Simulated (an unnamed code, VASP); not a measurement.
# Cd (Cd strained to the junction's net) in two plane-wave programs

One calculation is typed for both programs; each brings its own data sets. How far apart do they land? The structure shown is the end of the unnamed-code relaxation below.

Main program and level: unnamed code; plane waves, with VASP 6.6.1 beside it; PBE.

## Step 1: The starting structure

Symmetry: P6_3/mmc, No. 194, hexagonal system. The conventional cell has a = 3.150 Å, b = 3.150 Å, c = 5.246 Å, α = 90.00°, β = 90.00°, γ = 120.00°. Nearest to Cd lie 12 Cd at 3.15 to 3.19 Å.

Structure file:

```cif
data_structure
_symmetry_space_group_name_H-M 'P 1'
_symmetry_Int_Tables_number 1
_cell_length_a 3.1500
_cell_length_b 3.1500
_cell_length_c 5.2457
_cell_angle_alpha 90.000
_cell_angle_beta 90.000
_cell_angle_gamma 120.000
_cell_volume 45.08
loop_
_atom_site_label
_atom_site_type_symbol
_atom_site_fract_x
_atom_site_fract_y
_atom_site_fract_z
_atom_site_occupancy
Cd1 Cd 0.00000 0.00000 0.00000 1
Cd2 Cd 0.33333 0.66667 0.50000 1
```

## Step 2: unnamed code: relaxation, PBE

The unnamed code runs on its default PAW (the set named soft_2) files.

This run makes the geometry at which the two programs are then compared.

The input, input.yaml:

```yaml
crystal:
  lattice:
    - [3.15, 0.0, 0.0]
    - [-1.575, 2.7279800219, 0.0]
    - [0.0, 0.0, 5.541980198]
  atoms:
    - { symbol: Cd, position: [0.0, 0.0, 0.0] }
    - { symbol: Cd, position: [0.3333333333, 0.6666666667, 0.5] }
kpoints:
  mp_grid: { grid: [12, 12, 6] }
scf:
  occupations: { method: fermi_dirac, width: 0.1 }
  max_iter: 150
hamiltonian:
  xc: pbe
relax:
  f_tol: 0.01
  max_steps: 40
  cell: { fix: [a, b, angles] }
```

Launch:

```console
$ dft run input.yaml --threads 4 --pin off --max-ram 12288MiB --backend cpu --events-out ev --progress --plain --runs-dir out
```

Numbers of over 12 decimals in the logs are rounded to 6 here.

The log of the run:

```text
Engine: dft, aarch64-unknown-linux-gnu
Pseudopotentials: kind: paw
Pseudopotential: Cd, paw, valence charge 20, recommended cutoff 420 eV (normal), Cd.paw
Functional definition: PBE
  parameter kappa = 0.804
  parameter beta = 0.066725
  exchange = pbe_x(kappa = kappa, mu = beta*pi^2/3)
  correlation = pbe_c(beta = beta)
Crystal: 2 atoms, lattice volume = 47.623 Å³
Basis set: ecut = 420 eV, 919 PW (Γ), exchange–correlation on 48×48×80 points (8 copies of the dense FFT grid, shifted against one another)
Bands: 24, of which v1, the nominal top of the filled ones, is band 20 counted from 1 (19 counted from 0)
Symmetry: 24 space group operations
Space group: P63/mmc (ITA 194), of the structure as read, at distance tolerance 3.6e-5 Å
k-points: 76 of 864
Non-local potential: Cd, projectors of the file, l = 0: 3, l = 1: 2, l = 2: 2, l = 3: 1
PAW form: soft (Blöchl's): semilocal exchange-correlation on the pseudo side does not see the compensation charge
PAW one-centre angular grid: Cd, 590 points (default); XC on 64 Gauss nodes
Initial density: superposition of atomic densities (neutral atoms: chi_scale 0, normalization atom), corrected by the library's trained network
Initial wavefunctions: pseudopotential atomic-orbital guess
Functional: x = pbe(κ = 0.804, μ = 0.219515), c = pbe(β = 0.066725)
SCF iter   1: F=—  HF=-16508.879116 eV  |F-HF|=—  |Δ(HF+E_count)|=         —  Δρ=5.30e-4  dr2=7.46e-5  ethr=1.77e-3  ⟨swp⟩=5.5  Hψ=6989  notcnv=0
preconditioner: auto → Kerker (q_TF=auto, 2.650 Å⁻¹)  [metal: Δε(μ)=0.057 eV  Ē_g=12.622 eV  σ=0.100 eV  W_gap=0.14  n_scr=22 (ndim 8)  ℏωp=26.4 eV  f_vac=0.000  D(μ)=1.00/eV (n_scr^D=2)]
SCF iter   2: F=—  HF=-16508.879687 eV  |F-HF|=—  |Δ(HF+E_count)|=   5.71e-4  Δρ=3.41e-4  dr2=3.27e-5  ethr=1.86e-7  ⟨swp⟩=2.7  Hψ=4031  notcnv=0
SCF iter   3: F=—  HF=-16508.879747 eV  |F-HF|=—  |Δ(HF+E_count)|=   6.01e-5  Δρ=6.35e-5  dr2=1.47e-6  ethr=8.18e-8  ⟨swp⟩=2.0  Hψ=2762  notcnv=0
SCF iter   4: F=—  HF=-16508.879747 eV  |F-HF|=—  |Δ(HF+E_count)|=   2.27e-7  Δρ=2.70e-5  dr2=2.51e-7  ethr=3.67e-9  ⟨swp⟩=2.0  Hψ=3198  notcnv=0
iter 5 did not close the SCF: its close was put off for the readings that it lacked (scf_convergence_deferred on its scf_iter line)
SCF iter   5: F=-16508.879747 eV  HF=-16508.879747 eV  |F-HF|=1.11e-8  |Δ(HF+E_count)|=   1.64e-8  Δρ=8.80e-6  dr2=2.88e-8  ethr=6.27e-10  ⟨swp⟩=2.1  Hψ=2754  notcnv=0
SCF iter   6: F=-16508.879747 eV  HF=-16508.879747 eV  |F-HF|=3.35e-10  |Δ(HF+E_count)|=   1.32e-8  Δρ=2.17e-6  dr2=1.95e-9  ethr=7.20e-11  ⟨swp⟩=1.9  Hψ=5619  notcnv=0
SCF 1 converged in 6 iterations: F = -16508.879747 eV  dr2 = 1.95e-9
  greatest PAW one-centre occupation: 1.000 electrons in one spin orbital (limit 2), on the Cd atom at site 1 (counted from 0), in its partial waves of l = 0
relax step   1: F+E_penalty+E_count = -16508.87974690 eV  Δ(F+E_penalty+E_count) = +0.000e0 eV  max|allowed force component| = 4.163e-17 eV/Å  Δτ_max = 0.0000 Å  P = -1.574 GPa  Ω = 47.623 Å³  fix = [a, b, alpha, beta, gamma]  reactions: a -1.785, b -1.785 GPa  (6 SCF iters, dr2 threshold 1.00e-7 eV, accepted)
[...]
relax step   2: F+E_penalty+E_count = -16508.88381681 eV  Δ(F+E_penalty+E_count) = -4.070e-3 eV  max|allowed force component| = 1.781e-16 eV/Å  Δτ_max = 0.0000 Å  P = -1.245 GPa  Ω = 47.089 Å³  energy of the carried Pulay correction = +1.970e-4 eV  fix = [a, b, alpha, beta, gamma]  reactions: a -1.288, b -1.288 GPa  (5 SCF iters, dr2 threshold 2.00e-7 eV, accepted)
[...]
relax step   3: F+E_penalty+E_count = -16508.89434713 eV  Δ(F+E_penalty+E_count) = -1.053e-2 eV  max|allowed force component| = 1.064e-16 eV/Å  Δτ_max = 0.0000 Å  P = +0.564 GPa  Ω = 44.767 Å³  energy of the carried Pulay correction = +1.096e-3 eV  fix = [a, b, alpha, beta, gamma]  reactions: a +0.655, b +0.655 GPa  (6 SCF iters, dr2 threshold 2.00e-7 eV, accepted)
[...]
relax step   4: F+E_penalty+E_count = -16508.89418589 eV  Δ(F+E_penalty+E_count) = +1.612e-4 eV  max|allowed force component| = 7.401e-17 eV/Å  Δτ_max = 0.0000 Å  P = +0.046 GPa  Ω = 45.342 Å³  energy of the carried Pulay correction = +8.664e-4 eV  fix = [a, b, alpha, beta, gamma]  reactions: a +0.229, b +0.229 GPa  (5 SCF iters, dr2 threshold 2.00e-7 eV, accepted)
[...]
relax step   5: F+E_penalty+E_count = -16508.89457372 eV  Δ(F+E_penalty+E_count) = -3.878e-4 eV  max|allowed force component| = 9.252e-17 eV/Å  Δτ_max = 0.0000 Å  P = +0.278 GPa  Ω = 45.077 Å³  energy of the carried Pulay correction = +9.717e-4 eV  fix = [a, b, alpha, beta, gamma]  reactions: a +0.425, b +0.425 GPa  (4 SCF iters, dr2 threshold 2.00e-7 eV, accepted)
[...]
relax step   6: F+E_penalty+E_count = -16508.89363107 eV  Δ(F+E_penalty+E_count) = +9.427e-4 eV  max|allowed force component| = 6.751e-17 eV/Å  Δτ_max = 0.0000 Å  P = +0.274 GPa  Ω = 45.077 Å³  fix = [a, b, alpha, beta, gamma]  reactions: a +0.423, b +0.423 GPa  stress off target by 2.62e-2 GPa on what of the cell is left free  SCF on the basis re-selected at this cell (its energy is not comparable with the rows above)  (6 SCF iters)
basis re-selected at this cell: Δ(F+E_penalty+E_count) = +9.427e-4 eV, ΔP = -0.005 GPa vs the last step (what re-selecting the basis moved, of the pressure what is left beyond the Pulay correction that the steps carried, after the strain that the cell walked since its last selection, with what the two solves' SCF thresholds leave and, on support functions, any second-order correction that the steps lacked; it is no measure of the basis error at this ecutwfc). The dense FFT grid was sized anew with the basis: this SCF ran on 24×24×36 points, the steps before it on 24×24×40, so part of this shift can come from that change (see relax.cell in the input reference). [rest of the remark cut]
SCF converged after 6 iterations
Free energy (F): -16508.893631 eV
Harris-Foulkes:  -16508.893631 eV  (|F-HF|=3.64e-12)
Internal energy: -16508.868333 eV  (E = F + TS)
E sigma→0 (E₀):  -16508.880982 eV
Entropy (-TS):   -0.025298 eV (-12.649 meV/atom)
Fermi energy:    13.971524 eV
--- Per-component energies (eV) ---
  E_band       = -815.773396
  E_kinetic    = 1009.297159
  E_local      = -5981.934350  (includes V_loc(G=0)·N_el)
  E_nonlocal   = 64.280623
  E_hartree    = 2806.827957
  E_xc         = -354.022800
  E_vxc        = -444.017330  (∫ρ·V_xc dr)
  E_paw        = -8164.350680  (= ΣΔE_a)
  E_vpaw       = -1077.055522  (= ΣTr[D̂ρ^β])
  E_aug_tail   = 0.000026  (compensation charges beyond the density's cutoff)
  E_ewald      = -5888.966267
  E_smearing   = -0.025298  (= −TS)
  E_closure    = 0.000000  (closes the sum)
  Σ components = -16508.893631   (vs F -16508.893631, Δ=0.00e0)
--- Forces (eV/Å), atoms counted from 1 ---
  atom   1  Cd    -0.00000000    -0.00000000    -0.00000000
  atom   2  Cd    -0.00000000     0.00000000     0.00000000
  max |Σ_I F_I| component: 2.78e-17 eV/Å
--- Stress (GPa, compression-positive) ---
        0.423456      -0.000000       0.000000
       -0.000000       0.423456       0.000000
        0.000000       0.000000      -0.026228
  P = ⅓ Tr σ = 0.2736 GPa (2.736 kbar)
--- Relaxed structure (5 steps of the walk, 5 accepted, 1 SCFs on fresh bases) ---
  F+E_penalty+E_count = -16508.89363107 eV   max|allowed force component| = 6.751e-17 eV/Å   (the final SCF, on the basis selected at the relaxed cell)
  cell:  # Å, volume = 45.0770 Å³
    - [3.150000, 0, 0]
    - [-1.575000, 2.727980, 0]
    - [0, 0, 5.245700]
  atoms:
    - { symbol: Cd, position: [9.25185853962003e-18, -5.08852219630634e-17, 0] }
    - { symbol: Cd, position: [0.333333, 0.666667, 0.5] }
```

Run time: 5 s. Hardware: 4 threads of Arm Neoverse V1, shared host; peak memory 0.38 GiB.

## Step 3: VASP: single point, PBE

The same cell, functional, mesh and smearing now go to VASP, with its own data sets.

Lines of VASP's logs that name or quote its potential files are left out.

The input, INCAR:

```
PREC = Accurate ; ENCUT = 520
EDIFF = 1E-6 ; ISMEAR = -1
SIGMA = 0.1 ; LREAL = F
LASPH = T ; NELM = 80
ALGO = Normal ; ISIF = 2
LWAVE = F ; LCHARG = F
GGA = PE ; NBANDS = 19
```

The input, POSCAR:

```
Cd
1.0
    3.1500000000      0.0000000000      0.0000000000
   -1.5750000000      2.7279800219      0.0000000000
    0.0000000000      0.0000000000      5.2457002715
Cd
2
Direct
    0.0000000000      0.0000000000      0.0000000000
    0.3333333333      0.6666666667      0.5000000000
```

The input, KPOINTS:

```
Automatic mesh
0
Gamma
  12 12 6
```

Potentials, in the order of the species: Cd (PBE family, release 64).

Launch:

```console
$ mpirun -np 1 vasp_std > vasp.out
```

The log of the run:

```text
[banner, memory and clock lines left out]
POSCAR found type information on POSCAR Cd
 POSCAR found :  1 types and       2 ions
 LDA part: xc-table for (Slater+PW92), standard interpolation
 POSCAR, INCAR and KPOINTS ok, starting setup
 FFT: planning ... GRIDC
 FFT: planning ... GRID_SOFT
 FFT: planning ... GRID
 WAVECAR not read
 entering main loop
N       E                     dE             d eps       ncg     rms          rms(c)
DAV:   1     0.179747098847E+03    0.17975E+03   -0.13247E+04  2936   0.127E+03
DAV:   2     0.268409971136E+01   -0.17706E+03   -0.17045E+03  3014   0.334E+02
DAV:   3    -0.155943339611E+01   -0.42435E+01   -0.42357E+01  3275   0.593E+01
DAV:   4    -0.156669603008E+01   -0.72626E-02   -0.72622E-02  3139   0.234E+00
DAV:   5    -0.156671839408E+01   -0.22364E-04   -0.22364E-04  3208   0.126E-01    0.401E+00
DAV:   6    -0.148420341311E+01    0.82515E-01   -0.21179E-01  3164   0.537E+00    0.329E+00
DAV:   7    -0.148105421730E+01    0.31492E-02   -0.23082E-02  3180   0.139E+00    0.159E+00
DAV:   8    -0.148158976395E+01   -0.53555E-03   -0.30263E-03  3069   0.672E-01    0.859E-02
DAV:   9    -0.148163957641E+01   -0.49812E-04   -0.15935E-05  3320   0.370E-02    0.291E-02
DAV:  10    -0.148167387325E+01   -0.34297E-04   -0.29839E-05  3065   0.539E-02    0.250E-03
DAV:  11    -0.148167375920E+01    0.11406E-06   -0.41303E-08  1805   0.216E-03
   1 F= -.14816738E+01 E0= -.14690490E+01  d E =-.252495E-01
```

Parts of OUTCAR (step 3):

```text
 ion  position               nearest neighbor table
   1  0.000  0.000  0.000-   2 3.19   2 3.19   2 3.19   2 3.19   2 3.19   2 3.19
   2  0.333  0.667  0.500-   1 3.19   1 3.19   1 3.19   1 3.19   1 3.19   1 3.19

----------------------------------------------------------------------------------------

  volume of cell :      45.0770

  direct lattice vectors                    reciprocal lattice vectors
     3.150000000  0.000000000  0.000000000     0.317460317  0.183285800  0.000000000
    -1.575000000  2.727980022  0.000000000     0.000000000  0.366571599  0.000000000
     0.000000000  0.000000000  5.245700271     0.000000000  0.000000000  0.190632318

 Following reciprocal coordinates:
            Coordinates               Weight
  0.000000  0.000000  0.000000      1.000000
  0.083333 -0.000000  0.000000      6.000000
  0.166667 -0.000000  0.000000      6.000000
  0.250000 -0.000000  0.000000      6.000000
  0.333333  0.000000  0.000000      6.000000
  0.416667 -0.000000  0.000000      6.000000
  0.500000 -0.000000  0.000000      3.000000
  0.083333  0.083333  0.000000      6.000000
  0.166667  0.083333  0.000000     12.000000
  0.250000  0.083333  0.000000     12.000000
  0.333333  0.083333  0.000000     12.000000
  0.416667  0.083333  0.000000     12.000000
  0.166667  0.166667  0.000000      6.000000
  0.250000  0.166667  0.000000     12.000000
  0.333333  0.166667  0.000000     12.000000
  0.416667  0.166667  0.000000      6.000000
  0.250000  0.250000  0.000000      6.000000
  0.333333  0.250000  0.000000     12.000000
  0.333333  0.333333  0.000000      2.000000
  0.000000  0.000000  0.166667      2.000000
  0.083333 -0.000000  0.166667     12.000000
  0.166667 -0.000000  0.166667     12.000000
  0.250000 -0.000000  0.166667     12.000000
  0.333333  0.000000  0.166667     12.000000
 [... further k-points ...]
[...]
4      -6.4170      2.00000
      5      -6.2658      2.00000
      6      -6.1596      2.00000
      7      -6.0801      2.00000
      8      -5.9957      2.00000
      9      -5.7297      2.00000
     10      -5.7229      2.00000
     11      -2.6498      2.00000
     12       3.2639      0.01039
     13       3.9919      0.00001
     14       5.0521      0.00000
     15       6.9055      0.00000
     16      10.6936      0.00000
     17      11.3957      0.00000
     18      12.4487      0.00000
     19      13.2017      0.00000

 k-point    15 :       0.3333    0.1667    0.0000
  band No.  band energies     occupation
      1      -6.8200      2.00000
      2      -6.7786      2.00000
      3      -6.5799      2.00000
      4      -6.4244      2.00000
      5      -6.2326      2.00000
      6      -6.1958      2.00000
      7      -6.0345      2.00000
      8      -5.8376      2.00000
      9      -5.7350      2.00000
     10      -5.6604      2.00000
     11      -1.1395      2.00000
     12       2.7359      1.01227
     13       4.5379      0.00000
     14       5.3613      0.00000
     15       6.3437      0.00000
     16       8.4014      0.00000
     17       9.4650      0.00000
     18      11.9109      0.00000
     19      12.7768      0.00000

 k-point    16 :       0.4167    0.1667    0.0000
  band No.  band energies     occupation
      1      -6.8453      2.00000
      2      -6.8165      2.00000
      3      -6.5841      2.00000
      4      -6.4192      2.00000
      5      -6.2667      2.00000
      6      -6.1555      2.00000
      7      -6.0253      2.00000
      8      -5.7369      2.00000
      9      -5.7260      2.00000
     10      -5.6876      2.00000
     11       0.6455      2.00000
     12       0.6776      2.00000
     13       5.8999      0.00000
     14       5.9644      0.00000
     15       6.3219      0.00000
     16       6.8830      0.00000
     17       8.3162      0.00000
     18      11.7263      0.00000
     19      12.6382      0.00000

 k-point    17 :       0.2500    0.2500    0.0000
  band No.  band energies     occupation
      1      -6.7621      2.00000
      2      -6.6372      2.00000
      3      -6.6093      2.00000
      4      -6.4330      2.00000
      5      -6.2253      2.00000
      6      -6.1680      2.00000
      7      -6.1067      2.00000
      8      -5.9771      2.00000
      9      -5.7532      2.00000
     10      -5.6606      2.00000
     11      -1.2951      2.00000
     12       4.0790      0.00000
     13       4.4612      0.00000
     14       4.7752      0.00000
     15       5.2657      0.00000
     16       9.9584      0.00000
     17      10.1024      0.00000
     18      10.3278      0.00000
     19      11.6835      0.00000

 [... further k-points ...]

------------------------ aborting loop because EDIFF is reached ----------------------------------------

  FORCE on cell =-STRESS in cart. coord.  units (eV):
  Direction    XX          YY          ZZ          XY          YZ          ZX
  --------------------------------------------------------------------------------------
  augment    65.52676    65.52678    65.51946     0.00001     0.00000    -0.00000
  -------------------------------------------------------------------------------------
  Total        0.1923406      0.1923406      0.0553540      0.0000000      0.0000000      0.0000000
  in kB        6.8363838      6.8363838      1.9674542      0.0000000      0.0000000      0.0000000
  external PRESSURE =       5.2134072 kB  Pullay stress =       0.0000000 kB

 VOLUME and BASIS-vectors are now :
 -----------------------------------------------------------------------------
  energy-cutoff  :      520.00
  volume of cell :       45.08
      direct lattice vectors                 reciprocal lattice vectors
     3.150000000  0.000000000  0.000000000     0.317460317  0.183285800  0.000000000
    -1.575000000  2.727980022  0.000000000     0.000000000  0.366571599  0.000000000
     0.000000000  0.000000000  5.245700271     0.000000000  0.000000000  0.190632318

 POSITION                                       TOTAL-FORCE (eV/Angst)
 -----------------------------------------------------------------------------------
      0.00000      0.00000      0.00000         0.000000      0.000000      0.000000
     -0.00000      1.81865      2.62285        -0.000000     -0.000000      0.000000
 -----------------------------------------------------------------------------------
    total drift:                                0.000000     -0.000000     -0.000000

  FREE ENERGIE OF THE ION-ELECTRON SYSTEM (eV)
  ---------------------------------------------------
  free  energy   TOTEN  =        -1.4816737592 eV

  energy  without entropy=       -1.4564242922  energy(sigma->0) =       -1.46904903

[... 7 further parts left out ...]
```

The run ends at a pressure of 0.52 GPa.

## Step 4: Side by side

Known differences besides the potentials themselves: the data sets hold 40 valence electrons in the unnamed code (on its default PAW (the set named soft_2) files) and 24 in VASP; the cutoff is 420 eV in the unnamed code and 520 eV in VASP; the unnamed code's pressure holds a Pulay correction, VASP's none. Total energies have different zeros and are not compared.

Compared:

| quantity | unnamed code | VASP | difference |
| --- | --- | --- | --- |
| pressure (GPa) | 0.27 | 0.52 | -0.25 |

## Step 5: What came out

* difference in pressure (single point, PBE): -0.25 GPa

In words: The difference in pressure is -0.25 GPa (single point, PBE), within the 1 GPa picked in this series as the mark of a large difference. The data sets hold unlike numbers of valence electrons (40 in the unnamed code and 24 in VASP), so part of the differences may come from the potentials. 1 further pair of this series is not shown here. How closely two codes agree says nothing of how well the functional describes the real material.

[Lines on the potential files, build, host, timing and source positions are cut from VASP's logs without a mark.]

[Logs are printed without paths, hosts, clocks, repeated set-up lines and the standing remarks that a program may print on its own settings, such as how far it seeks lower states.]

[Hosts, paths, dates, database ids (printed as entryN), source tags and the programs' standing remarks are cut or masked in the printed files.]

[VASP runs that did not converge can be left out without a line of their own.]
